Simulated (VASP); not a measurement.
Level of theory: PBEsol GGA, VASP's PBE PAW potentials (set 64) (plane waves; VASP 6.6.1).

The input files of a VASP run:

File POSCAR:
```
TlF
1
    5.0615495867    -0.0000000000     0.0000000000
    0.0000000000     5.4236652720     0.0000000000
    0.0000000000     0.0000000000     6.0608682407
Tl F
4 4
Direct
  0.2500000000   0.5110658079   0.2583243106
  0.7500000000   0.9889341921   0.2583243106
  0.2500000000   0.0110658079   0.7416756894
  0.7500000000   0.4889341921   0.7416756894
  0.2500000000   0.5631843161   0.8581184052
  0.7500000000   0.9368156839   0.8581184052
  0.2500000000   0.0631843161   0.1418815948
  0.7500000000   0.4368156839   0.1418815948
```

KPOINTS:
```
Automatic
0
gamma
  5 4 4
```

INCAR:
```
SYSTEM  =  TlF
PREC  =  Accurate; ENCUT  =  520; LREAL  =  .FALSE.
LASPH  =  .TRUE.
EDIFF  =  1E-8; NELM  =  100; ALGO  =  Normal
LMAXMIX  =  4
ISMEAR  =  0; SIGMA  =  0.01
GGA  =  PS
IBRION  =  8; NSW  =  1
LWAVE  =  .FALSE.; LCHARG  =  .FALSE.
LEPSILON  =  .TRUE.
```

POTCAR, in this order: Tl_d F (PBE.64 set). Program: vasp_std.

The run wrote:

### OSZICAR
```
...
RMM:   1    -0.344475869742E+00   -0.34448E+00   -0.23857E-01  6976   0.247E+00
RMM:   2    -0.345380622860E+00   -0.90475E-03   -0.38564E-03  6094   0.311E-01    0.717E-02
RMM:   3    -0.345083408167E+00    0.29721E-03   -0.10796E-04  6684   0.448E-02    0.412E-02
RMM:   4    -0.344751528129E+00    0.33188E-03   -0.18815E-05  6874   0.182E-02    0.446E-03
RMM:   5    -0.344757840327E+00   -0.63122E-05   -0.60685E-07  6856   0.309E-03    0.165E-03
RMM:   6    -0.344780413769E+00   -0.22573E-04   -0.15133E-07  6835   0.161E-03    0.628E-04
RMM:   7    -0.344782972143E+00   -0.25584E-05   -0.21095E-08  6750   0.600E-04    0.112E-04
RMM:   8    -0.344784845106E+00   -0.18730E-05    0.34227E-09  6924   0.130E-04    0.447E-05
RMM:   9    -0.344784594524E+00    0.25058E-06   -0.14170E-09  6985   0.417E-05    0.112E-05
RMM:  10    -0.344784538196E+00    0.56328E-07    0.65825E-10  6957   0.111E-05    0.465E-06
RMM:  11    -0.344784540124E+00   -0.19280E-08   -0.37560E-09  6850   0.597E-06    0.136E-06
 Linear response progress:
  Degree of freedom:   2/  6
       N       E                     dE             d eps       ncg     rms          rms(c)
RMM:   1    -0.346096914263E+00   -0.34610E+00   -0.24002E-01  5026   0.248E+00
RMM:   2    -0.346783094798E+00   -0.68618E-03   -0.38547E-03  4352   0.318E-01    0.899E-02
RMM:   3    -0.346511670254E+00    0.27142E-03   -0.13120E-04  4774   0.517E-02    0.490E-02
RMM:   4    -0.346287753474E+00    0.22392E-03   -0.31334E-05  4933   0.255E-02    0.151E-02
RMM:   5    -0.346228305554E+00    0.59448E-04    0.63708E-06  4938   0.726E-03    0.333E-03
RMM:   6    -0.346237817405E+00   -0.95119E-05    0.23536E-06  4917   0.318E-03    0.122E-03
RMM:   7    -0.346247635912E+00   -0.98185E-05    0.12657E-07  4932   0.868E-04    0.545E-04
RMM:   8    -0.346251916559E+00   -0.42806E-05   -0.93784E-08  4928   0.502E-04    0.970E-05
RMM:   9    -0.346252084116E+00   -0.16756E-06    0.16034E-08  4977   0.994E-05    0.512E-05
RMM:  10    -0.346251923919E+00    0.16020E-06    0.13603E-09  4852   0.532E-05    0.130E-05
RMM:  11    -0.346251851041E+00    0.72878E-07   -0.18250E-08  5009   0.151E-05    0.424E-06
RMM:  12    -0.346251836298E+00    0.14743E-07   -0.83844E-09  4920   0.489E-06    0.147E-06
RMM:  13    -0.346251834311E+00    0.19861E-08   -0.38815E-09  3522   0.152E-06    0.645E-07
 Linear response progress:
  Degree of freedom:   3/  6
       N       E                     dE             d eps       ncg     rms          rms(c)
RMM:   1    -0.348446476959E+00   -0.34845E+00   -0.23837E-01  5029   0.249E+00
RMM:   2    -0.348595408216E+00   -0.14893E-03   -0.43461E-03  4360   0.334E-01    0.150E-01
RMM:   3    -0.348083644270E+00    0.51176E-03   -0.28943E-04  4825   0.681E-02    0.781E-02
RMM:   4    -0.347738872742E+00    0.34477E-03   -0.10287E-04  4966   0.417E-02    0.244E-02
RMM:   5    -0.347660713731E+00    0.78159E-04   -0.18465E-05  4958   0.105E-02    0.643E-03
RMM:   6    -0.347671452005E+00   -0.10738E-04   -0.65778E-06  4894   0.642E-03    0.172E-03
RMM:   7    -0.347682202553E+00   -0.10751E-04   -0.20174E-06  4934   0.116E-03    0.877E-04
RMM:   8    -0.347689505676E+00   -0.73031E-05   -0.47052E-07  4893   0.745E-04    0.182E-04
RMM:   9    -0.347690319607E+00   -0.81393E-06   -0.14896E-07  4918   0.182E-04    0.721E-05
RMM:  10    -0.347690263667E+00    0.55940E-07   -0.61991E-08  4966   0.805E-05    0.251E-05
RMM:  11    -0.347690336625E+00   -0.72958E-07   -0.44428E-08  4960   0.295E-05    0.826E-06
RMM:  12    -0.347690328155E+00    0.84702E-08   -0.39456E-08  4960   0.768E-06    0.285E-06
 Linear response progress:
  Degree of freedom:   4/  6
       N       E                     dE             d eps       ncg     rms          rms(c)
RMM:   1    -0.537144580908E+00   -0.53714E+00    0.76945E-01  7876   0.277E+00
RMM:   2    -0.535744952462E+00    0.13996E-02   -0.66529E-03  5964   0.308E-01    0.845E-02
RMM:   3    -0.536774213609E+00   -0.10293E-02   -0.44141E-04  6012   0.735E-02    0.503E-02
RMM:   4    -0.537971165090E+00   -0.11970E-02   -0.14772E-04  5956   0.511E-02    0.976E-03
RMM:   5    -0.538010079979E+00   -0.38915E-04   -0.11904E-05  6483   0.103E-02    0.352E-03
RMM:   6    -0.537947108957E+00    0.62971E-04   -0.71514E-07  6087   0.321E-03    0.661E-04
RMM:   7    -0.537957026812E+00   -0.99179E-05   -0.99281E-08  6739   0.969E-04    0.244E-04
RMM:   8    -0.537956728098E+00    0.29871E-06   -0.32996E-09  6662   0.275E-04    0.739E-05
RMM:   9    -0.537955843303E+00    0.88480E-06   -0.71478E-10  6815   0.916E-05    0.186E-05
RMM:  10    -0.537955866958E+00   -0.23655E-07    0.12286E-10  6700   0.171E-05    0.113E-05
RMM:  11    -0.537955878185E+00   -0.11227E-07   -0.15441E-09  6681   0.111E-05    0.423E-06
RMM:  12    -0.537955865749E+00    0.12435E-07   -0.13697E-09  5983   0.434E-06    0.112E-06
RMM:  13    -0.537955867424E+00   -0.16750E-08   -0.15519E-09  5283   0.159E-06    0.429E-07
 Linear response progress:
  Degree of freedom:   5/  6
       N       E                     dE             d eps       ncg     rms          rms(c)
RMM:   1    -0.538396345050E+00   -0.53840E+00    0.76488E-01  5626   0.278E+00
RMM:   2    -0.536525218194E+00    0.18711E-02   -0.66608E-03  4235   0.320E-01    0.999E-02
RMM:   3    -0.537530840141E+00   -0.10056E-02   -0.39794E-04  4278   0.738E-02    0.582E-02
RMM:   4    -0.538719626301E+00   -0.11888E-02   -0.15475E-04  4262   0.513E-02    0.974E-03
RMM:   5    -0.538749946569E+00   -0.30320E-04   -0.12588E-05  4665   0.111E-02    0.392E-03
RMM:   6    -0.538708584217E+00    0.41362E-04   -0.90826E-07  4659   0.304E-03    0.139E-03
RMM:   7    -0.538693210052E+00    0.15374E-04   -0.78224E-08  4697   0.110E-03    0.419E-04
RMM:   8    -0.538695179611E+00   -0.19696E-05   -0.28177E-08  4837   0.411E-04    0.148E-04
RMM:   9    -0.538694645880E+00    0.53373E-06   -0.11570E-08  4812   0.162E-04    0.400E-05
RMM:  10    -0.538695123113E+00   -0.47723E-06   -0.65203E-10  4776   0.487E-05    0.155E-05
RMM:  11    -0.538695093935E+00    0.29178E-07   -0.36003E-11  4883   0.138E-05    0.585E-06
RMM:  12    -0.538695045132E+00    0.48804E-07   -0.28615E-09  4696   0.783E-06    0.180E-06
RMM:  13    -0.538695053661E+00   -0.85296E-08   -0.50320E-10  4006   0.213E-06    0.545E-07
 Linear response progress:
  Degree of freedom:   6/  6
       N       E                     dE             d eps       ncg     rms          rms(c)
RMM:   1    -0.538759524157E+00   -0.53876E+00    0.82335E-01  5633   0.284E+00
RMM:   2    -0.537518789626E+00    0.12407E-02   -0.65472E-03  4262   0.319E-01    0.131E-01
RMM:   3    -0.538504236204E+00   -0.98545E-03   -0.40423E-04  4334   0.768E-02    0.755E-02
RMM:   4    -0.539673848616E+00   -0.11696E-02   -0.17601E-04  4283   0.542E-02    0.107E-02
RMM:   5    -0.539689803474E+00   -0.15955E-04   -0.15269E-05  4708   0.119E-02    0.499E-03
RMM:   6    -0.539637448308E+00    0.52355E-04   -0.14782E-06  4630   0.420E-03    0.162E-03
RMM:   7    -0.539627677321E+00    0.97710E-05   -0.15553E-07  4739   0.122E-03    0.573E-04
RMM:   8    -0.539624555918E+00    0.31214E-05   -0.72114E-08  4872   0.420E-04    0.163E-04
RMM:   9    -0.539625849258E+00   -0.12933E-05   -0.16217E-08  4698   0.167E-04    0.518E-05
RMM:  10    -0.539626221857E+00   -0.37260E-06   -0.62060E-09  4898   0.613E-05    0.191E-05
RMM:  11    -0.539626127923E+00    0.93934E-07    0.53850E-09  4824   0.146E-05    0.804E-06
RMM:  12    -0.539626129020E+00   -0.10971E-08    0.11301E-08  4736   0.873E-06    0.170E-06
 Linear response finished
```

### OUTCAR
```
------------------------ aborting loop because EDIFF is reached ----------------------------------------

 HEAD OF MICROSCOPIC STATIC DIELECTRIC TENSOR (INDEPENDENT PARTICLE, excluding Hartree and local field effects)
 ------------------------------------------------------
           5.400379    -0.000000     0.000000
           0.000000     5.262251     0.000000
           0.000000     0.000000     5.107993
 ------------------------------------------------------

 MACROSCOPIC STATIC DIELECTRIC TENSOR (including local field effects in DFT)
 ------------------------------------------------------
           4.840827     0.000000     0.000000
           0.000000     4.678356     0.000000
           0.000000     0.000000     4.593812
 ------------------------------------------------------

 PIEZOELECTRIC TENSOR (including local field effects)  for field in x, y, z        (e  Angst)
          XX          YY          ZZ          XY          YZ          ZX
  --------------------------------------------------------------------------------
  x     0.00000     0.00000     0.00000     0.00000     0.00000     0.00000
  y     0.00000     0.00000     0.00000     0.00000     0.00000     0.00000
  z     0.00000     0.00000     0.00000     0.00000     0.00000     0.00000

 PIEZOELECTRIC TENSOR (including local field effects)  for field in x, y, z        (C/m^2)
          XX          YY          ZZ          XY          YZ          ZX
  --------------------------------------------------------------------------------
  x     0.00000     0.00000     0.00000     0.00000     0.00000     0.00000
  y     0.00000     0.00000     0.00000     0.00000     0.00000     0.00000
  z     0.00000     0.00000     0.00000     0.00000     0.00000     0.00000

 BORN EFFECTIVE CHARGES (including local field effects) (in |e|, cummulative output)
 ---------------------------------------------------------------------------------
 ion    1
    1     1.84261     0.00000     0.00000
    2     0.00000     1.72584     0.13516
    3     0.00000     0.20057     1.97982
 ion    2
    1     1.84261     0.00000     0.00000
    2     0.00000     1.72584    -0.13516
    3    -0.00000    -0.20057     1.97982
 ion    3
    1     1.84261     0.00000     0.00000
    2     0.00000     1.72584    -0.13516
    3    -0.00000    -0.20057     1.97982
 ion    4
    1     1.84261     0.00000     0.00000
    2     0.00000     1.72584     0.13516
    3     0.00000     0.20057     1.97982
 ion    5
    1    -1.84261     0.00000     0.00000
    2     0.00000    -1.72584     0.24177
    3     0.00000     0.22348    -1.97982
 ion    6
    1    -1.84261     0.00000     0.00000
    2     0.00000    -1.72584    -0.24177
    3     0.00000    -0.22348    -1.97982
 ion    7
    1    -1.84261     0.00000     0.00000
    2     0.00000    -1.72584    -0.24177
    3     0.00000    -0.22348    -1.97982
 ion    8
    1    -1.84261     0.00000     0.00000
    2     0.00000    -1.72584     0.24177
    3     0.00000     0.22348    -1.97982

   1 f  =    6.350843 THz    39.903524 2PiTHz  211.841320 cm-1    26.264964 meV
             X         Y         Z           dx          dy          dz
      1.265387  2.771850  1.565670    -0.000000   -0.020335   -0.145895
      3.796162  5.363648  1.565670     0.000000    0.020335   -0.145895
      1.265387  0.060017  4.495199     0.000000    0.020335   -0.145895
      3.796162  2.651815  4.495199    -0.000000   -0.020335   -0.145895
      1.265387  3.054523  5.200943    -0.000000   -0.038792    0.476231
      3.796162  5.080975  5.200943     0.000000    0.038792    0.476231
      1.265387  0.342691  0.859926    -0.000000    0.038792    0.476231
      3.796162  2.369142  0.859926     0.000000   -0.038792    0.476231

   2 f  =    6.024248 THz    37.851468 2PiTHz  200.947291 cm-1    24.914278 meV
             X         Y         Z           dx          dy          dz
      1.265387  2.771850  1.565670    -0.000000    0.043125   -0.050357
      3.796162  5.363648  1.565670     0.000000   -0.043125   -0.050357
      1.265387  0.060017  4.495199     0.000000    0.043125    0.050357
      3.796162  2.651815  4.495199    -0.000000   -0.043125    0.050357
      1.265387  3.054523  5.200943    -0.000000   -0.077506    0.489487
      3.796162  5.080975  5.200943    -0.000000    0.077506    0.489487
      1.265387  0.342691  0.859926    -0.000000   -0.077506   -0.489487
      3.796162  2.369142  0.859926     0.000000    0.077506   -0.489487

   3 f  =    5.913036 THz    37.152700 2PiTHz  197.237647 cm-1    24.454341 meV
             X         Y         Z           dx          dy          dz
      1.265387  2.771850  1.565670    -0.000000    0.012531    0.112569
      3.796162  5.363648  1.565670     0.000000    0.012531   -0.112569
      1.265387  0.060017  4.495199     0.000000   -0.012531    0.112569
      3.796162  2.651815  4.495199    -0.000000   -0.012531   -0.112569
      1.265387  3.054523  5.200943     0.000000    0.127093   -0.470126
      3.796162  5.080975  5.200943    -0.000000    0.127093    0.470126
      1.265387  0.342691  0.859926    -0.000000   -0.127093   -0.470126
      3.796162  2.369142  0.859926     0.000000   -0.127093    0.470126

   4 f  =    5.683101 THz    35.707975 2PiTHz  189.567837 cm-1    23.503406 meV
             X         Y         Z           dx          dy          dz
      1.265387  2.771850  1.565670    -0.000000    0.017623   -0.120540
      3.796162  5.363648  1.565670     0.000000    0.017623    0.120540
      1.265387  0.060017  4.495199    -0.000000    0.017623    0.120540
      3.796162  2.651815  4.495199     0.000000    0.017623   -0.120540
      1.265387  3.054523  5.200943    -0.000000   -0.057594    0.481500
      3.796162  5.080975  5.200943     0.000000   -0.057594   -0.481500
      1.265387  0.342691  0.859926    -0.000000   -0.057594   -0.481500
      3.796162  2.369142  0.859926    -0.000000   -0.057594    0.481500

   5 f  =    5.026176 THz    31.580396 2PiTHz  167.655191 cm-1    20.786585 meV
...
```
(Selected blocks of OUTCAR.)

The dielectric response may not be converged in the k-mesh; for small gaps it tends to come out too large. Tensors are in the Cartesian frame of the cell as typed.

The compound is TlF in the sg57 structure. It was relaxed first.
